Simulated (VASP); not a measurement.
# GdGe2 (P6/mmm) in VASP: further runs

Runs on GdGe2. Level: PBEsol. Tasks: single point.

All numbers are computed with VASP 6.6.1; they aren't measurements. Logs are shortened: lines on timing, memory, paths and dates and some standing lists are left out, and cuts for length are marked.

**1. The cell of the first run**

The structure is hexagonal, space group P6/mmm (No. 191). The conventional cell has a = 4.340 Å, b = 4.340 Å, c = 3.889 Å, α = 90.00°, β = 90.00°, γ = 120.00°. Gd (site symmetry 6/mmm) has 12 Ge at 3.17 Å and 8 Gd at 3.89 to 4.34 Å within 4.4 Å. Within 3.3 Å of Ge (site symmetry -6m2) lie 3 Ge at 2.51 Å and 6 Gd at 3.17 Å.

**2. Single point, PBEsol, collinear spin, ferromagnetic start**

INCAR

```
ALGO     = Normal         # electronic algorithm
EDIFF    = 1E-6           # SCF threshold, eV
ENCUT    = 520            # plane-wave cutoff, eV
GGA      = PS             # functional
ISIF     = 2              # what is computed and relaxed
ISMEAR   = 0              # smearing method
ISPIN    = 2              # spin polarisation
LASPH    = T              # aspherical terms in the spheres
LCHARG   = F              # write CHGCAR
LMAXMIX  = 6              # l up to which the mixer works
LORBIT   = 11             # projections on sites
LREAL    = F              # projectors in reciprocal space
LWAVE    = F              # write WAVECAR
MAGMOM   = 7 0 0          # initial moments
NBANDS   = 34             # bands
NELM     = 150            # most SCF steps
PREC     = Accurate       # precision mode
SIGMA    = 0.05           # smearing width, eV
```

KPOINTS

```
k-points
0
Gamma
  10 10 8
```

POSCAR

```
GdGe2
1.0
    4.3404130250      0.0000000000      0.0000000000
   -2.1702065125      3.7589079426      0.0000000000
    0.0000000000      0.0000000000      3.8892107407
Gd Ge
1 2
Direct
    0.0000000000      0.0000000000      0.0000000000
    0.3333333333      0.6666666667      0.5000000000
    0.6666666667      0.3333333333      0.5000000000
```

Potentials or basis: VASP PAW PBE potentials, release 64 (Gd, Ge_d).

On the command line:

```console
> cat potpaw_PBE.64/Gd/POTCAR potpaw_PBE.64/Ge_d/POTCAR > POTCAR
> mpirun -np 1 vasp_std > vasp.out
```

OUTCAR:

```text
EDIFF = 1E-6
   ENCUT = 520
   GGA = PS
   ISIF = 2
   ISMEAR = 0
   ISPIN = 2
   LASPH = T
   LORBIT = 11
   LREAL = F
   NELM = 150
   PREC = Accurate

 ion  position               nearest neighbor table
   1  0.000  0.000  0.000-   2 3.17   3 3.17   2 3.17   3 3.17   3 3.17   3 3.17   2 3.17   2 3.17
                             3 3.17   3 3.17   2 3.17   2 3.17
   2  0.333  0.667  0.500-   3 2.51   3 2.51   3 2.51   1 3.17   1 3.17   1 3.17   1 3.17   1 3.17
                             1 3.17
   3  0.667  0.333  0.500-   2 2.51   2 2.51   2 2.51   1 3.17   1 3.17   1 3.17   1 3.17   1 3.17
                             1 3.17

  LATTYP: Found a hexagonal cell.
 ALAT       =     4.3404130250
 C/A-ratio  =     0.8960462330

  Lattice vectors:

 A1 = (   4.3404130250,   0.0000000000,   0.0000000000)
 A2 = (  -2.1702065125,   3.7589079426,   0.0000000000)
 A3 = (   0.0000000000,   0.0000000000,   3.8892107407)

Analysis of symmetry for initial positions (statically):
=====================================================================
 Subroutine PRICEL returns:
 Original cell was already a primitive cell.

 Routine SETGRP: Setting up the symmetry group for a
 hexagonal supercell.

 Subroutine GETGRP returns: Found 24 space group operations
 (whereof 24 operations were pure point group operations)
 out of a pool of 24 trial point group operations.

The static configuration has the point symmetry D_6h.

Analysis of symmetry for dynamics (positions and initial velocities):
=====================================================================
 Subroutine PRICEL returns:
 Original cell was already a primitive cell.

 Routine SETGRP: Setting up the symmetry group for a
 hexagonal supercell.

 Subroutine GETGRP returns: Found 24 space group operations
 (whereof 24 operations were pure point group operations)
 out of a pool of 24 trial point group operations.

The dynamic configuration has the point symmetry D_6h.

Analysis of structural, dynamic, and magnetic symmetry:
=====================================================================
 Subroutine PRICEL returns:
 Original cell was already a primitive cell.

 Routine SETGRP: Setting up the symmetry group for a
 hexagonal supercell.

 Subroutine GETGRP returns: Found 24 space group operations
 (whereof 24 operations were pure point group operations)
 out of a pool of 24 trial point group operations.

The overall configuration has the point symmetry D_6h.

 Subroutine INISYM returns: Found 24 space group operations
 (whereof 24 operations are pure point group operations),
 and found     1 'primitive' translations

----------------------------------------------------------------------------------------

                                     Primitive cell

  volume of cell :      63.4533

  direct lattice vectors                    reciprocal lattice vectors
     4.340413025  0.000000000  0.000000000     0.230392821  0.133017357  0.000000000
    -2.170206513  3.758907943  0.000000000     0.000000000  0.266034714  0.000000000
     0.000000000  0.000000000  3.889210741     0.000000000  0.000000000  0.257121577

  length of vectors
     4.340413025  4.340413025  3.889210741     0.266034714  0.266034714  0.257121577

  position of ions in fractional coordinates (direct lattice)
     0.000000000  0.000000000  0.000000000
     0.333333333  0.666666667  0.500000000
     0.666666667  0.333333333  0.500000000

  ion indices of the primitive-cell ions
   primitive index   ion index
                 1           1
                 2           2
                 3           3

----------------------------------------------------------------------------------------

 KPOINTS: k-points

Automatic generation of k-mesh.
 Grid dimensions read from file:
 generate k-points for:   10   10    8

 Generating k-lattice:

  Cartesian coordinates                     Fractional coordinates (reciprocal lattice)
     0.023039282  0.013301736  0.000000000     0.100000000  0.000000000  0.000000000
     0.000000000  0.026603471  0.000000000     0.000000000  0.100000000  0.000000000
     0.000000000  0.000000000  0.032140197     0.000000000  0.000000000  0.125000000

  Length of vectors
     0.026603471  0.026603471  0.032140197

  Shift w.r.t. Gamma in fractional coordinates (k-lattice)
     0.000000000  0.000000000  0.000000000

 Subroutine IBZKPT returns following result:
 ===========================================

 Found     70 irreducible k-points:

 Following reciprocal coordinates:
            Coordinates               Weight
  0.000000  0.000000  0.000000      1.000000
  0.100000  0.000000  0.000000      6.000000
  0.200000  0.000000  0.000000      6.000000
  0.300000  0.000000  0.000000      6.000000
  0.400000  0.000000  0.000000      6.000000
  0.500000  0.000000  0.000000      3.000000
[... 16 lines left out ...]
  0.300000  0.100000  0.125000     24.000000
  0.400000  0.100000  0.125000     24.000000
 [... further k-points ...]
   k-points           NKPTS =     70   k-points in BZ     NKDIM =     70   number of bands    NBANDS=     34
   number of dos      NEDOS =    301   number of ions     NIONS =      3
   total plane-waves  NPLWV =  30720
   dimension x,y,z NGX =    32 NGY =   32 NGZ =   30
   dimension x,y,z NGXF=    64 NGYF=   64 NGZF=   60
   ions per type =               1   2
   NGX,Y,Z   is equivalent  to a cutoff of  12.26, 12.26, 12.82 a.u.
   NGXF,Y,Z  is equivalent  to a cutoff of  24.51, 24.51, 25.65 a.u.
 SYSTEM =  unknown system
   PREC   = accura    normal or accurate (medium, high low for compatibility)
   ISTART =      0    job   : 0-new  1-cont  2-samecut
   ICHARG =      2    charge: 1-file 2-atom 10-const
   ISPIN  =      2    spin polarized calculation?
   LNONCOLLINEAR =      F non collinear calculations
   LSORBIT =      F    spin-orbit coupling
   LASPH  =      T    aspherical Exc in radial PAW
   ENCUT  =  520.0 eV  38.22 Ry    6.18 a.u.   8.07  8.07  7.23*2*pi/ulx,y,z
   NELM   =    150;   NELMIN=  2; NELMDL= -5     # of ELM steps
   EDIFF  = 0.1E-05   stopping-criterion for ELM
   LREAL  =      F    real-space projection
   EDIFFG = 0.1E-04   stopping-criterion for IOM
   NSW    =      0    number of steps for IOM
   IBRION =     -1    ionic relax: 0-MD 1-quasi-New 2-CG
   NFREE  =      0    steps in history (QN), initial steepest desc. (CG)
   ISIF   =      2    stress and relaxation
   ISYM   =      2    0-nonsym 1-usesym 2-fastsym
   POTIM  = 0.5000    time-step for ionic-motion
   TEBEG  =    0.0;   TEEND  =   0.0 temperature during run
   PSTRESS=    0.0 pullay stress
   NELECT =      46.0000    total number of electrons
   NUPDOWN=      -1.0000    fix difference up-down
   EMIN   =  10.00;   EMAX   =-10.00  energy-range for DOS
   EFERMI =   0.00;   METHOD = LEGACY
   ISMEAR =     0;   SIGMA  =   0.05  broadening in eV -4-tet -1-fermi 0-gaus
   EFERMI_NEDOS =   21; number of points for ismear=-14 and -15
   IALGO  =     38    algorithm
   IMIX   =      4    mixing-type and parameters
     AMIX     =   0.40;   BMIX     =  1.00
     AMIX_MAG =   1.60;   BMIX_MAG =  1.00
  volume/ion in A,a.u.               =      21.15       142.73
  Fermi-wavevector in a.u.,A,eV,Ry     =   1.470650  2.779126 29.426841  2.162812
  Thomas-Fermi vector in A             =   2.585881
   LORBIT       =     11    0 simple, 1 ext, 2 COOP (PROOUT), +10 PAW based schemes
   GGA     = PS    functional components
   LHFCALC =     F    Hartree Fock is set to
   AEXX    =    0.0000 exact exchange contribution
   IVDW    =     0    specifies the selected vdW correction
   LEPSILON=     F    determine dielectric tensor
   LRPA    =     F    only Hartree local field effects (RPA)
 spin polarized calculation
 Gauss-broadening in eV      SIGMA  =   0.05
  energy-cutoff  :      520.00
  volume of cell :       63.45
 maximum number of plane-waves:      1720
   NGX = 17   NGY = 17   NGZ = 15

 number of electron      46.0000029 magnetization       6.9424541

 Free energy of the ion-electron system (eV)
  ---------------------------------------------------
  ext. energy  EPLUGINS =         0.00000000
  ---------------------------------------------------
  free energy    TOTEN  =       -23.71035188 eV

  energy without entropy =      -23.70781399  energy(sigma->0) =      -23.70908293

 E-fermi :   5.7022     XC(G=0): -11.3048

 val. band max:        5.6982741117   @ k =   0.4000   0.1000   0.1250
 cond. band min:       5.7095667231   @ k =   0.2000   0.1000   0.0000
 fundamental gap:      0.0112926114
 Fermi energy:         5.7022405909

 spin component 1

 k-point     1 :       0.0000    0.0000    0.0000
  band No.  band energies     occupation
      1     -39.3929      1.00000
      2     -18.8639      1.00000
      3     -18.8639      1.00000
      4     -18.8183      1.00000
      5     -18.7901      1.00000
      6     -18.7901      1.00000
[... 26 lines left out ...]
     33       9.8625      0.00000
     34       9.8625      0.00000
[... 820 lines left out ...]
      4     -18.8274      1.00000
      5     -18.8071      1.00000
      6     -18.7721      1.00000
[... 26 lines left out ...]
     33      11.5953      0.00000
     34      12.7634      0.00000

 [... further k-points ...]

 spin component 2

 k-point     1 :       0.0000    0.0000    0.0000
  band No.  band energies     occupation
      1     -36.3093      1.00000
      2     -18.8664      1.00000
      3     -18.8664      1.00000
      4     -18.8234      1.00000
      5     -18.7939      1.00000
      6     -18.7939      1.00000
[... 26 lines left out ...]
     33      10.5582      0.00000
     34      10.5582      0.00000
[... 820 lines left out ...]
      4     -18.8314      1.00000
      5     -18.8082      1.00000
      6     -18.7724      1.00000
[... 26 lines left out ...]
     33      11.8969      0.00000
     34      13.3053      0.00000

 [... further k-points ...]

------------------------ aborting loop because EDIFF is reached ----------------------------------------

  FORCE on cell =-STRESS in cart. coord.  units (eV):
  Direction    XX          YY          ZZ          XY          YZ          ZX
  --------------------------------------------------------------------------------------
  -------------------------------------------------------------------------------------
  Total        0.0257173      0.0257173     -0.0315923      0.0000000      0.0000000      0.0000000
  in kB        0.6493540      0.6493540     -0.7976971      0.0000000      0.0000000      0.0000000
  external PRESSURE =       0.1670036 kB  Pullay stress =       0.0000000 kB

 VOLUME and BASIS-vectors are now :
 -----------------------------------------------------------------------------
  energy-cutoff  :      520.00
  volume of cell :       63.45
      direct lattice vectors                 reciprocal lattice vectors
     4.340413025  0.000000000  0.000000000     0.230392821  0.133017357  0.000000000
    -2.170206513  3.758907943  0.000000000     0.000000000  0.266034714  0.000000000
     0.000000000  0.000000000  3.889210741     0.000000000  0.000000000  0.257121577

 POSITION                                       TOTAL-FORCE (eV/Angst)
 -----------------------------------------------------------------------------------
      0.00000      0.00000      0.00000        -0.000000      0.000000      0.000000
     -0.00000      2.50594      1.94461         0.000000      0.000000      0.000000
      2.17021      1.25297      1.94461        -0.000000     -0.000000     -0.000000
 -----------------------------------------------------------------------------------
    total drift:                                0.000000      0.000000     -0.000000

  FREE ENERGIE OF THE ION-ELECTRON SYSTEM (eV)
  ---------------------------------------------------
  free  energy   TOTEN  =       -23.7103518789 eV

  energy  without entropy=      -23.7078139911  energy(sigma->0) =      -23.70908293

 total charge

# of ion       s       p       d       f       tot
--------------------------------------------------
    1        2.018   5.578   0.550   7.045  15.191
    2        1.173   1.200  10.037   0.000  12.410
    3        1.173   1.200  10.037   0.000  12.410
--------------------------------------------------
tot          4.365   7.979  20.623   7.045  40.012

 magnetization (x)

# of ion       s       p       d       f       tot
--------------------------------------------------
    1       -0.004  -0.073   0.079   6.747   6.749
    2        0.001  -0.021   0.001   0.000  -0.019
    3        0.001  -0.021   0.001   0.000  -0.019
--------------------------------------------------
tot         -0.003  -0.115   0.082   6.747   6.710
```

Wall time 5.2 min (1 thread of Intel Xeon 6975P-C (Granite Rapids), shared host); peak memory 0.39 GiB.

Results:

| Item | Value |
| --- | --- |
| Free energy | -23.7104 eV |
| Pressure | 0.0 GPa |
| Net moment | 6.94 μB per cell |
| Site moments | Gd +6.75; Ge -0.02 μB |
| Valence electrons inside the program's atomic spheres | Gd 15.19; Ge 12.41 |

Caveat: the PAW data sets were made with another functional, which shifts forces and pressure a little; spin-orbit coupling is left out, which moves the levels of the heavy elements; semilocal functionals describe open f shells poorly, which spoils levels, moments and volumes. The state reached can hang on the start; a lower one may exist.

(Continued in part 2 of 2.)
